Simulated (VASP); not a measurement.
All values below come from PBEsol GGA, VASP's PBE PAW potentials (set 64) (plane waves; VASP 6.6.1).

VASP input:

INCAR:
```
SYSTEM = Tl
PREC = Accurate; ENCUT = 520; LREAL = .False.
LASPH = .True.
EDIFF = 1E-7; NELM = 100; ALGO = Normal
LMAXMIX = 4
ISMEAR = 1; SIGMA = 0.1
GGA = PS
IBRION = 2; NSW = 30; ISIF = 4
EDIFFG = -0.01
LWAVE = .False.; LCHARG = .False.
```

### POSCAR
```
Tl
1
    1.7174801823    -2.9747630373     0.0000000000
    1.7174801823     2.9747630373     0.0000000000
    0.0000000000     0.0000000000     5.5628243917
Tl
2
Direct
  0.3333330000   0.6666670000   0.2500000000
  0.6666670000   0.3333330000   0.7500000000
```

KPOINTS:
```
Automatic mesh
0
Gamma
12 12 7
0 0 0
```

POTCAR, in this order: Tl_d (PBE.64 set). Program: vasp_std.

What VASP printed:

**OSZICAR**
```
       N       E                     dE             d eps       ncg     rms          rms(c)
DAV:   1     0.127507133515E+03    0.12751E+03   -0.14499E+04  2592   0.145E+03
DAV:   2    -0.316239440574E+01   -0.13067E+03   -0.12932E+03  2730   0.298E+02
DAV:   3    -0.531520954658E+01   -0.21528E+01   -0.21379E+01  3080   0.342E+01
DAV:   4    -0.532814513411E+01   -0.12936E-01   -0.12959E-01  2907   0.262E+00
DAV:   5    -0.532828280155E+01   -0.13767E-03   -0.13767E-03  2975   0.286E-01    0.311E+00
DAV:   6    -0.526370221325E+01    0.64581E-01   -0.12689E-01  2721   0.305E+00    0.218E+00
DAV:   7    -0.525257382287E+01    0.11128E-01   -0.47946E-02  2738   0.185E+00    0.846E-01
DAV:   8    -0.525170228183E+01    0.87154E-03   -0.28545E-03  2693   0.458E-01    0.486E-02
DAV:   9    -0.525170383713E+01   -0.15553E-05   -0.14364E-05  3144   0.366E-02    0.101E-02
DAV:  10    -0.525170632515E+01   -0.24880E-05   -0.28404E-06  2744   0.166E-02    0.112E-03
DAV:  11    -0.525170639127E+01   -0.66114E-07   -0.23257E-07  1970   0.395E-03
   1 F= -.52517064E+01 E0= -.52519054E+01  d E =-.525171E+01
       N       E                     dE             d eps       ncg     rms          rms(c)
DAV:   1    -0.526954753968E+01   -0.17841E-01   -0.65851E-01  2649   0.633E+00    0.524E-01
DAV:   2    -0.525999020732E+01    0.95573E-02   -0.64309E-03  2684   0.852E-01    0.318E-01
DAV:   3    -0.525508634892E+01    0.49039E-02   -0.96380E-03  2700   0.983E-01    0.359E-02
DAV:   4    -0.525511171368E+01   -0.25365E-04   -0.55192E-04  2655   0.219E-01    0.176E-02
DAV:   5    -0.525511272153E+01   -0.10079E-05   -0.75070E-06  3342   0.297E-02    0.418E-03
DAV:   6    -0.525511184822E+01    0.87332E-06   -0.16113E-06  2694   0.144E-02    0.403E-04
DAV:   7    -0.525511186336E+01   -0.15147E-07   -0.86453E-08  1584   0.229E-03
   2 F= -.52551119E+01 E0= -.52554546E+01  d E =-.340547E-02
       N       E                     dE             d eps       ncg     rms          rms(c)
DAV:   1    -0.539606503594E+01   -0.14095E+00   -0.59585E+00  2660   0.191E+01    0.160E+00
DAV:   2    -0.530796584495E+01    0.88099E-01   -0.56842E-02  2655   0.244E+00    0.969E-01
DAV:   3    -0.526234638885E+01    0.45619E-01   -0.88858E-02  2692   0.295E+00    0.125E-01
DAV:   4    -0.526248835936E+01   -0.14197E-03   -0.50827E-03  2676   0.674E-01    0.558E-02
DAV:   5    -0.526248833467E+01    0.24689E-07   -0.91935E-05  3380   0.110E-01    0.191E-02
DAV:   6    -0.526247886356E+01    0.94711E-05   -0.19325E-05  2708   0.479E-02    0.132E-03
DAV:   7    -0.526247898284E+01   -0.11928E-06   -0.84994E-07  2787   0.728E-03    0.621E-04
DAV:   8    -0.526247899426E+01   -0.11421E-07   -0.24604E-08  1380   0.168E-03
   3 F= -.52624790E+01 E0= -.52624921E+01  d E =-.107726E-01
       N       E                     dE             d eps       ncg     rms          rms(c)
DAV:   1    -0.529078430990E+01   -0.28305E-01   -0.12501E+00  2670   0.873E+00    0.734E-01
DAV:   2    -0.527243214905E+01    0.18352E-01   -0.11618E-02  2647   0.117E+00    0.442E-01
DAV:   3    -0.526307660790E+01    0.93555E-02   -0.17548E-02  2691   0.136E+00    0.498E-02
DAV:   4    -0.526313227936E+01   -0.55671E-04   -0.10049E-03  2657   0.296E-01    0.253E-02
DAV:   5    -0.526313302936E+01   -0.75000E-06   -0.10962E-05  3314   0.347E-02    0.424E-03
DAV:   6    -0.526313236222E+01    0.66714E-06   -0.14101E-06  2697   0.130E-02    0.592E-04
DAV:   7    -0.526313237974E+01   -0.17516E-07   -0.69191E-08  1457   0.210E-03
   4 F= -.52631324E+01 E0= -.52631251E+01  d E =-.114260E-01
       N       E                     dE             d eps       ncg     rms          rms(c)
DAV:   1    -0.526409564478E+01   -0.96328E-03   -0.41954E-02  2670   0.160E+00    0.134E-01
DAV:   2    -0.526347741001E+01    0.61823E-03   -0.39268E-04  2642   0.219E-01    0.811E-02
DAV:   3    -0.526316027838E+01    0.31713E-03   -0.60823E-04  2698   0.255E-01    0.923E-03
DAV:   4    -0.526316202561E+01   -0.17472E-05   -0.35485E-05  2651   0.562E-02    0.470E-03
DAV:   5    -0.526316215816E+01   -0.13256E-06   -0.45384E-07  2718   0.763E-03    0.117E-03
DAV:   6    -0.526316208581E+01    0.72358E-07   -0.13036E-07  1907   0.418E-03
   5 F= -.52631621E+01 E0= -.52631443E+01  d E =-.114557E-01
```

**OUTCAR**
```
------------------------ aborting loop because EDIFF is reached ----------------------------------------
  FORCE on cell =-STRESS in cart. coord.  units (eV):
  Direction    XX          YY          ZZ          XY          YZ          ZX
  --------------------------------------------------------------------------------------
  Total        0.1069460      0.1069460      0.1034532      0.0000000     -0.0000000     -0.0000000
  in kB        3.0144334      3.0144336      2.9159827      0.0000000     -0.0000000     -0.0000000
  external PRESSURE =       2.9816166 kB  Pullay stress =       0.0000000 kB
  volume of cell :       56.84
      direct lattice vectors                 reciprocal lattice vectors
     1.749271541 -3.029827293 -0.000000000     0.285833267 -0.165025908  0.000000000
     1.749271541  3.029827293 -0.000000000     0.285833267  0.165025908 -0.000000000
     0.000000000  0.000000000  5.362463599     0.000000000  0.000000000  0.186481452
 POSITION                                       TOTAL-FORCE (eV/Angst)
 -----------------------------------------------------------------------------------
      1.74927      1.00994      1.34062        -0.000000     -0.000000     -0.000000
      1.74927     -1.00994      4.02185         0.000000      0.000000      0.000000
 -----------------------------------------------------------------------------------
    total drift:                                0.000000      0.000453      0.000009
  FREE ENERGIE OF THE ION-ELECTRON SYSTEM (eV)
  ---------------------------------------------------
  free  energy   TOTEN  =        -5.2631620858 eV

  energy  without entropy=       -5.2631087706  energy(sigma->0) =       -5.26314431

 reached required accuracy - stopping structural energy minimisation
```
(Selected blocks of OUTCAR.)

**CONTCAR**
```
Tl
   1.00000000000000
     1.7492715413950313   -3.0298272929204306   -0.0000000000000000
     1.7492715413950313    3.0298272929204306   -0.0000000000000001
     0.0000000000000000    0.0000000000000000    5.3624635990832887
  Tl
     2
Direct
     0.3333330000000032    0.6666669999999968    0.2500000000000000
     0.6666669999999968    0.3333330000000032    0.7500000000000000
```

The crystal is elemental Tl in the hcp structure. This run relaxes the cell's shape at fixed volume (ISIF = 4), without spin–orbit coupling, so a pressure of about 3 kB remains and the lattice constants aren't those at zero pressure. Symmetry was kept, so distortions that lower it aren't found.
